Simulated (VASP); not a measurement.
# Na3TeBr (Pm-3m) in VASP: notebook

Runs on Na3TeBr. Level: PBEsol. Tasks: single point, relaxation of cell and atoms.

Program: VASP 6.6.1. These are calculated values, not measurements. Logs are shortened: lines on timing, memory, paths and dates and some standing lists are left out, and cuts for length are marked.

### Step 1. The cell of the first run

Symmetry: Pm-3m, No. 221, cubic system. The conventional cell has a = 5.785 Å, b = 5.785 Å, c = 5.785 Å, α = 90.00°, β = 90.00°, γ = 90.00°. Br (site symmetry m-3m) has 12 Na at 4.09 Å and 8 Te at 5.01 Å within 5.4 Å. Te (site symmetry m-3m) has 6 Na at 2.89 Å within 3.8 Å. Within 3.8 Å of Na (site symmetry 4/mmm) lie 2 Te at 2.89 Å.

### Step 2. Single point, PBEsol

INCAR reads:

```
  PREC = Accurate
  ENCUT = 500
  EDIFF = 1E-6
  ISMEAR = 0
  SIGMA = 0.02
  LREAL = False
  LASPH = True
  NELM = 120
  ALGO = Normal
  ISIF = 2
  LWAVE = False
  LCHARG = True
  GGA = PS
  LELF = True
  LVHAR = True
  NBANDS = 25
  GGA_COMPAT = False
```

KPOINTS reads:

```
Automatic mesh
0
Gamma
  3 3 3
```

POSCAR reads:

```
Na3TeBr
1.0
    5.7853970956      0.0000000000      0.0000000000
    0.0000000000      5.7853970956      0.0000000000
    0.0000000000      0.0000000000      5.7853970956
Br Te Na
1 1 3
Direct
    0.0000000000      0.0000000000      0.0000000000
    0.5000000000      0.5000000000      0.5000000000
    0.5000000000      0.5000000000      0.0000000000
    0.0000000000      0.5000000000      0.5000000000
    0.5000000000      0.0000000000      0.5000000000
```

Potentials or basis: VASP PAW PBE potentials, release 64 (Br, Te, Na_pv).

Started as:

```
cat potpaw_PBE.64/Br/POTCAR potpaw_PBE.64/Te/POTCAR potpaw_PBE.64/Na_pv/POTCAR > POTCAR
mpirun -np 1 vasp_std > vasp.out
```

OUTCAR:

```text
PREC = Accurate
   ENCUT = 500
   EDIFF = 1E-6
   ISMEAR = 0
   LREAL = False
   LASPH = True
   NELM = 120
   ISIF = 2
   GGA = PS

 ion  position               nearest neighbor table
   1  0.000  0.000  0.000-
   2  0.500  0.500  0.500-   3 2.89   4 2.89   5 2.89   3 2.89   5 2.89   4 2.89
   3  0.500  0.500  0.000-   2 2.89   2 2.89
   4  0.000  0.500  0.500-   2 2.89   2 2.89
   5  0.500  0.000  0.500-   2 2.89   2 2.89

  LATTYP: Found a simple cubic cell.
 ALAT       =     5.7853970956

  Lattice vectors:

 A1 = (   5.7853970956,   0.0000000000,   0.0000000000)
 A2 = (   0.0000000000,   5.7853970956,   0.0000000000)
 A3 = (   0.0000000000,   0.0000000000,   5.7853970956)

Analysis of symmetry for initial positions (statically):
=====================================================================
 Subroutine PRICEL returns:
 Original cell was already a primitive cell.

 Routine SETGRP: Setting up the symmetry group for a
 simple cubic supercell.

 Subroutine GETGRP returns: Found 48 space group operations
 (whereof 48 operations were pure point group operations)
 out of a pool of 48 trial point group operations.

The static configuration has the point symmetry O_h .

Analysis of symmetry for dynamics (positions and initial velocities):
=====================================================================
 Subroutine PRICEL returns:
 Original cell was already a primitive cell.

 Routine SETGRP: Setting up the symmetry group for a
 simple cubic supercell.

 Subroutine GETGRP returns: Found 48 space group operations
 (whereof 48 operations were pure point group operations)
 out of a pool of 48 trial point group operations.

The dynamic configuration has the point symmetry O_h .

 Subroutine INISYM returns: Found 48 space group operations
 (whereof 48 operations are pure point group operations),
 and found     1 'primitive' translations

----------------------------------------------------------------------------------------

                                     Primitive cell

  volume of cell :     193.6420

  direct lattice vectors                    reciprocal lattice vectors
     5.785397096  0.000000000  0.000000000     0.172848982  0.000000000  0.000000000
     0.000000000  5.785397096  0.000000000     0.000000000  0.172848982  0.000000000
     0.000000000  0.000000000  5.785397096     0.000000000  0.000000000  0.172848982

  length of vectors
     5.785397096  5.785397096  5.785397096     0.172848982  0.172848982  0.172848982

  position of ions in fractional coordinates (direct lattice)
     0.000000000  0.000000000  0.000000000
     0.500000000  0.500000000  0.500000000
     0.500000000  0.500000000  0.000000000
     0.000000000  0.500000000  0.500000000
     0.500000000  0.000000000  0.500000000

  ion indices of the primitive-cell ions
   primitive index   ion index
                 1           1
                 2           2
                 3           3
                 4           4
                 5           5

----------------------------------------------------------------------------------------

 KPOINTS: Automatic mesh

Automatic generation of k-mesh.
 Grid dimensions read from file:
 generate k-points for:    3    3    3

 Generating k-lattice:

  Cartesian coordinates                     Fractional coordinates (reciprocal lattice)
     0.057616327  0.000000000  0.000000000     0.333333333  0.000000000  0.000000000
     0.000000000  0.057616327  0.000000000     0.000000000  0.333333333  0.000000000
     0.000000000  0.000000000  0.057616327     0.000000000  0.000000000  0.333333333

  Length of vectors
     0.057616327  0.057616327  0.057616327

  Shift w.r.t. Gamma in fractional coordinates (k-lattice)
     0.000000000  0.000000000  0.000000000

 Subroutine IBZKPT returns following result:
 ===========================================

 Found      4 irreducible k-points:

 Following reciprocal coordinates:
            Coordinates               Weight
  0.000000  0.000000  0.000000      1.000000
  0.333333  0.000000  0.000000      6.000000
  0.333333  0.333333  0.000000     12.000000
  0.333333  0.333333  0.333333      8.000000
   k-points           NKPTS =      4   k-points in BZ     NKDIM =      4   number of bands    NBANDS=     25
   number of dos      NEDOS =    301   number of ions     NIONS =      5
   total plane-waves  NPLWV =  74088
   dimension x,y,z NGX =    42 NGY =   42 NGZ =   42
   dimension x,y,z NGXF=    84 NGYF=   84 NGZF=   84
   ions per type =               1   1   3
   NGX,Y,Z   is equivalent  to a cutoff of  12.07, 12.07, 12.07 a.u.
   NGXF,Y,Z  is equivalent  to a cutoff of  24.14, 24.14, 24.14 a.u.
 SYSTEM =  unknown system
   PREC   = accura    normal or accurate (medium, high low for compatibility)
   ISTART =      0    job   : 0-new  1-cont  2-samecut
   ICHARG =      2    charge: 1-file 2-atom 10-const
   ISPIN  =      1    spin polarized calculation?
   LNONCOLLINEAR =      F non collinear calculations
   LSORBIT =      F    spin-orbit coupling
   LASPH  =      T    aspherical Exc in radial PAW
   ENCUT  =  500.0 eV  36.75 Ry    6.06 a.u.  10.55 10.55 10.55*2*pi/ulx,y,z
   NELM   =    120;   NELMIN=  2; NELMDL= -5     # of ELM steps
   EDIFF  = 0.1E-05   stopping-criterion for ELM
   LREAL  =      F    real-space projection
   EDIFFG = 0.1E-04   stopping-criterion for IOM
   NSW    =      0    number of steps for IOM
   IBRION =     -1    ionic relax: 0-MD 1-quasi-New 2-CG
   NFREE  =      0    steps in history (QN), initial steepest desc. (CG)
   ISIF   =      2    stress and relaxation
   ISYM   =      2    0-nonsym 1-usesym 2-fastsym
   POTIM  = 0.5000    time-step for ionic-motion
   TEBEG  =    0.0;   TEEND  =   0.0 temperature during run
   PSTRESS=    0.0 pullay stress
   NELECT =      34.0000    total number of electrons
   NUPDOWN=      -1.0000    fix difference up-down
   EMIN   =  10.00;   EMAX   =-10.00  energy-range for DOS
   EFERMI =   0.00;   METHOD = LEGACY
   ISMEAR =     0;   SIGMA  =   0.02  broadening in eV -4-tet -1-fermi 0-gaus
   EFERMI_NEDOS =   21; number of points for ismear=-14 and -15
   IALGO  =     38    algorithm
   IMIX   =      4    mixing-type and parameters
     AMIX     =   0.40;   BMIX     =  1.00
     AMIX_MAG =   1.60;   BMIX_MAG =  1.00
  volume/ion in A,a.u.               =      38.73       261.35
  Fermi-wavevector in a.u.,A,eV,Ry     =   0.916716  1.732341 11.433894  0.840368
  Thomas-Fermi vector in A             =   2.041603
   LORBIT       =      0    0 simple, 1 ext, 2 COOP (PROOUT), +10 PAW based schemes
   GGA     = PS    functional components
   LHFCALC =     F    Hartree Fock is set to
   AEXX    =    0.0000 exact exchange contribution
   IVDW    =     0    specifies the selected vdW correction
   LEPSILON=     F    determine dielectric tensor
   LRPA    =     F    only Hartree local field effects (RPA)
 non-spin polarized calculation
 Gauss-broadening in eV      SIGMA  =   0.02
  energy-cutoff  :      500.00
  volume of cell :      193.64
 maximum number of plane-waves:      4945
 NGX is ok and might be reduce to    42
   NGX = 21   NGY = 21   NGZ = 21

 number of electron      34.0000040 magnetization

 Free energy of the ion-electron system (eV)
  ---------------------------------------------------
  ext. energy  EPLUGINS =         0.00000000
  ---------------------------------------------------
  free energy    TOTEN  =       -14.11410795 eV

  energy without entropy =      -14.11410795  energy(sigma->0) =      -14.11410795

 E-fermi :  -0.9541     XC(G=0):  -6.6371

 val. band max:       -1.0648322312   @ k =   0.0000   0.0000   0.0000
 cond. band min:       1.2978209894   @ k =   0.0000   0.0000   0.0000
 fundamental gap:      2.3626532206
 Fermi energy:        -0.9540814372

 k-point     1 :       0.0000    0.0000    0.0000
  band No.  band energies     occupation
      1     -23.8025      2.00000
      2     -23.8025      2.00000
      3     -23.8025      2.00000
      4     -23.8006      2.00000
      5     -23.8006      2.00000
      6     -23.8006      2.00000
[... 17 lines left out ...]
     24       6.9709      0.00000
     25       6.9709      0.00000

 k-point     2 :       0.3333    0.0000    0.0000
  band No.  band energies     occupation
      1     -23.8021      2.00000
      2     -23.8019      2.00000
      3     -23.8019      2.00000
      4     -23.8009      2.00000
      5     -23.8009      2.00000
      6     -23.8006      2.00000
[... 17 lines left out ...]
     24       6.3338      0.00000
     25       6.3390      0.00000

 k-point     3 :       0.3333    0.3333    0.0000
  band No.  band energies     occupation
      1     -23.8041      2.00000
      2     -23.8015      2.00000
      3     -23.8014      2.00000
      4     -23.8013      2.00000
      5     -23.8010      2.00000
      6     -23.7984      2.00000
[... 17 lines left out ...]
     24       5.7279      0.00000
     25       6.8728      0.00000

 k-point     4 :       0.3333    0.3333    0.3333
  band No.  band energies     occupation
      1     -23.8042      2.00000
      2     -23.8039      2.00000
      3     -23.8039      2.00000
      4     -23.7986      2.00000
      5     -23.7986      2.00000
      6     -23.7983      2.00000
[... 17 lines left out ...]
     24       7.2820      0.00000
     25       7.5726      0.00000

------------------------ aborting loop because EDIFF is reached ----------------------------------------

  FORCE on cell =-STRESS in cart. coord.  units (eV):
  Direction    XX          YY          ZZ          XY          YZ          ZX
  --------------------------------------------------------------------------------------
  -------------------------------------------------------------------------------------
  Total       -0.1983407     -0.1983407     -0.1983407      0.0000000      0.0000000      0.0000000
  in kB       -1.6410544     -1.6410544     -1.6410544      0.0000000      0.0000000      0.0000000
  external PRESSURE =      -1.6410544 kB  Pullay stress =       0.0000000 kB

 VOLUME and BASIS-vectors are now :
 -----------------------------------------------------------------------------
  energy-cutoff  :      500.00
  volume of cell :      193.64
      direct lattice vectors                 reciprocal lattice vectors
     5.785397096  0.000000000  0.000000000     0.172848982  0.000000000  0.000000000
     0.000000000  5.785397096  0.000000000     0.000000000  0.172848982  0.000000000
     0.000000000  0.000000000  5.785397096     0.000000000  0.000000000  0.172848982

 POSITION                                       TOTAL-FORCE (eV/Angst)
 -----------------------------------------------------------------------------------
      0.00000      0.00000      0.00000         0.000000      0.000000      0.000000
      2.89270      2.89270      2.89270         0.000000      0.000000      0.000000
      2.89270      2.89270      0.00000         0.000000      0.000000      0.000000
      0.00000      2.89270      2.89270         0.000000      0.000000      0.000000
      2.89270      0.00000      2.89270         0.000000      0.000000      0.000000
 -----------------------------------------------------------------------------------
    total drift:                                0.000000     -0.000000     -0.000000

  FREE ENERGIE OF THE ION-ELECTRON SYSTEM (eV)
  ---------------------------------------------------
  free  energy   TOTEN  =       -14.1141079493 eV

  energy  without entropy=      -14.1141079493  energy(sigma->0) =      -14.11410795
```

It took 41 s on 1 thread of Intel Xeon 8259CL, shared host; peak memory 0.25 GiB.

Results:

```
Free energy            : -14.1141 eV
Pressure               : -0.2 GPa
Band gap on the k mesh : 2.36 eV
```

Levels at points of the mesh, in eV from the valence-band top:
| k point | band 15 | band 16 | band 17 | band 18 | band 19 | band 20 |
| --- | --- | --- | --- | --- | --- | --- |
| (0.00, 0.00, 0.00) | 0.00 | 0.00 | 0.00 | 2.36 | 4.49 | 4.49 |

Caveat: the PAW data sets were made with another functional, which shifts forces and pressure a little; spin-orbit coupling is left out, which moves the levels of the heavy elements.

### Step 3. Relaxation of cell and atoms, PBEsol

This run uses another cell than the first one, of 30.45 Å³/atom.

INCAR reads:

```
SYSTEM = Na3TeBr
PREC = Accurate
ENCUT = 500
EDIFF = 1E-7
ISMEAR = 0
SIGMA = 0.02
LREAL = .FALSE.
LASPH = .TRUE.
NELM = 120
ALGO = Normal
ISIF = 3
LWAVE = .FALSE.
LCHARG = .FALSE.
GGA = PS
IBRION = 2
NSW = 60
EDIFFG = -0.01
GGA_COMPAT = .FALSE.
NELMIN = 4
```

KPOINTS reads:

```
regular mesh
0
G
  3 3 3
  0 0 0
```

Edit POSCAR of step 2 so:

```diff
@@ -2,5 +2,5 @@
 1.0
-    5.7853970956      0.0000000000      0.0000000000
-    0.0000000000      5.7853970956      0.0000000000
-    0.0000000000      0.0000000000      5.7853970956
+    5.3400000000      0.0000000000      0.0000000000
+    0.0000000000      5.3400000000      0.0000000000
+    0.0000000000      0.0000000000      5.3400000000
 Br Te Na
```

Potentials or basis: VASP PAW PBE potentials, release 64 (Br, Te, Na_pv).

Started as:

```
cat potpaw_PBE.64/Br/POTCAR potpaw_PBE.64/Te/POTCAR potpaw_PBE.64/Na_pv/POTCAR > POTCAR
mpirun -np 1 vasp_std > vasp.out
```

OUTCAR:

```text
SYSTEM = Na3TeBr
   PREC = Accurate
   ENCUT = 500
   EDIFF = 1E-7
   ISMEAR = 0
   LREAL = .FALSE.
   LASPH = .TRUE.
   NELM = 120
   ISIF = 3
   GGA = PS
   IBRION = 2
   NSW = 60
   EDIFFG = -0.01
   NELMIN = 4

 ion  position               nearest neighbor table
   1  0.000  0.000  0.000-
   2  0.500  0.500  0.500-   3 2.67   4 2.67   5 2.67   3 2.67   5 2.67   4 2.67
   3  0.500  0.500  0.000-   2 2.67   2 2.67
   4  0.000  0.500  0.500-   2 2.67   2 2.67
   5  0.500  0.000  0.500-   2 2.67   2 2.67

  LATTYP: Found a simple cubic cell.
 ALAT       =     5.3400000000

  Lattice vectors:

 A1 = (   5.3400000000,   0.0000000000,   0.0000000000)
 A2 = (   0.0000000000,   5.3400000000,   0.0000000000)
 A3 = (   0.0000000000,   0.0000000000,   5.3400000000)

Analysis of symmetry for initial positions (statically):
=====================================================================
 Subroutine PRICEL returns:
 Original cell was already a primitive cell.

 Routine SETGRP: Setting up the symmetry group for a
 simple cubic supercell.

 Subroutine GETGRP returns: Found 48 space group operations
 (whereof 48 operations were pure point group operations)
 out of a pool of 48 trial point group operations.

The static configuration has the point symmetry O_h .

Analysis of symmetry for dynamics (positions and initial velocities):
[... 130 lines left out ...]
  energy-cutoff  :      500.00
  volume of cell :      152.27
 maximum number of plane-waves:      3887
 NGX is ok and might be reduce to    40
   NGX = 19   NGY = 19   NGZ = 19

--------------------------------------- Ionic step        1  -------------------------------------------

 number of electron      33.9999933 magnetization

 Free energy of the ion-electron system (eV)
  ---------------------------------------------------
  ext. energy  EPLUGINS =         0.00000000
  ---------------------------------------------------
  free energy    TOTEN  =       -13.61063082 eV

  energy without entropy =      -13.61063082  energy(sigma->0) =      -13.61063082

 E-fermi :   0.2123     XC(G=0):  -7.5264

 val. band max:        0.0717958461   @ k =   0.0000   0.0000   0.0000
 cond. band min:       2.6647196007   @ k =   0.0000   0.0000   0.0000
 fundamental gap:      2.5929237547
 Fermi energy:         0.2122752000

 k-point     1 :       0.0000    0.0000    0.0000
  band No.  band energies     occupation
      1     -22.3746      2.00000
      2     -22.3746      2.00000
      3     -22.3746      2.00000
      4     -22.3491      2.00000
      5     -22.3491      2.00000
      6     -22.3491      2.00000
[... 240 lines left out ...]
--------------------------------------- Ionic step        5  -------------------------------------------

 number of electron      33.9999960 magnetization

 Free energy of the ion-electron system (eV)
  ---------------------------------------------------
  ext. energy  EPLUGINS =         0.00000000
  ---------------------------------------------------
  free energy    TOTEN  =       -14.09899193 eV

  energy without entropy =      -14.09899193  energy(sigma->0) =      -14.09899193

 E-fermi :  -0.8149     XC(G=0):  -6.7038

 val. band max:       -0.9910239409   @ k =   0.0000   0.0000   0.0000
 cond. band min:       1.3901904329   @ k =   0.0000   0.0000   0.0000
 fundamental gap:      2.3812143738
 Fermi energy:        -0.8148639787

 k-point     1 :       0.0000    0.0000    0.0000
  band No.  band energies     occupation
      1     -23.6945      2.00000
      2     -23.6945      2.00000
      3     -23.6945      2.00000
      4     -23.6925      2.00000
      5     -23.6925      2.00000
      6     -23.6925      2.00000
[... 117 lines left out ...]
  FREE ENERGIE OF THE ION-ELECTRON SYSTEM (eV)
  ---------------------------------------------------
  free  energy   TOTEN  =       -14.0989919321 eV

  energy  without entropy=      -14.0989919321  energy(sigma->0) =      -14.09899193

 reached required accuracy - stopping structural energy minimisation
```

CONTCAR:

```text
Na3TeBr
   1.00000000000000
     5.7491750319497683    0.0000000000000000    0.0000000000000000
     0.0000000000000000    5.7491750319497692   -0.0000000000000000
     0.0000000000000000    0.0000000000000000    5.7491750319497683
  Br              Te              Na
     1     1     3
Direct
     0.0000000000000000    0.0000000000000000    0.0000000000000000
     0.5000000000000000    0.5000000000000000    0.5000000000000000
     0.5000000000000000    0.5000000000000000    0.0000000000000000
     0.0000000000000000    0.5000000000000000    0.5000000000000000
     0.5000000000000000    0.0000000000000000    0.5000000000000000

  0.00000000E+00  0.00000000E+00  0.00000000E+00
  0.00000000E+00  0.00000000E+00  0.00000000E+00
  0.00000000E+00  0.00000000E+00  0.00000000E+00
  0.00000000E+00  0.00000000E+00  0.00000000E+00
  0.00000000E+00  0.00000000E+00  0.00000000E+00
```

It took 2 min on 1 thread of Intel Xeon 8259CL, shared host; peak memory 0.25 GiB.

Results:

```
Free energy                           : -14.0990 eV
Relaxed volume                        : 38.01 Å³/atom
Relaxed cell                          : a = 5.749 Å, b = 5.749 Å, c = 5.749 Å, α = 90.00°, β = 90.00°, γ = 90.00°
Space group after relaxing (to 0.1 Å) : Pm-3m (No. 221)
Energy gained by relaxing             : 97.7 meV/atom
Ionic steps                           : 5
Pressure after relaxing               : 0.0 GPa
Band gap on the k mesh                : 2.38 eV
```

Step by step:
| step | energy change (eV) | largest force (eV/Å) | pressure (GPa) | volume (Å³) |
| --- | --- | --- | --- | --- |
| 1 | 0.0000 | 0.0000 | 5.01 | 152.27 |
| 2 | -0.4209 | 0.0000 | 1.48 | 174.26 |
| 3 | -0.4494 | 0.0000 | -0.85 | 203.80 |
| 4 | -0.4878 | 0.0000 | -0.11 | 191.56 |
| 5 | -0.4884 | 0.0000 | 0.00 | 190.03 |

Final structure:
```yaml
crystal:
  lattice:
    - [5.74918, 0.00000, 0.00000]
    - [0.00000, 5.74918, 0.00000]
    - [0.00000, 0.00000, 5.74918]
  atoms:
    - { symbol: Br, position: [0.00000, 0.00000, 0.00000] }
    - { symbol: Te, position: [0.50000, 0.50000, 0.50000] }
    - { symbol: Na, position: [0.50000, 0.50000, 0.00000] }
    - { symbol: Na, position: [0.00000, 0.50000, 0.50000] }
    - { symbol: Na, position: [0.50000, 0.00000, 0.50000] }
```

Caveat: the volume moved by over 15 % at a fixed basis, so the end points are rough; the PAW data sets were made with another functional, which shifts forces and pressure a little; spin-orbit coupling is left out, which moves the levels of the heavy elements.

(Part 1 of 2 ends here.)
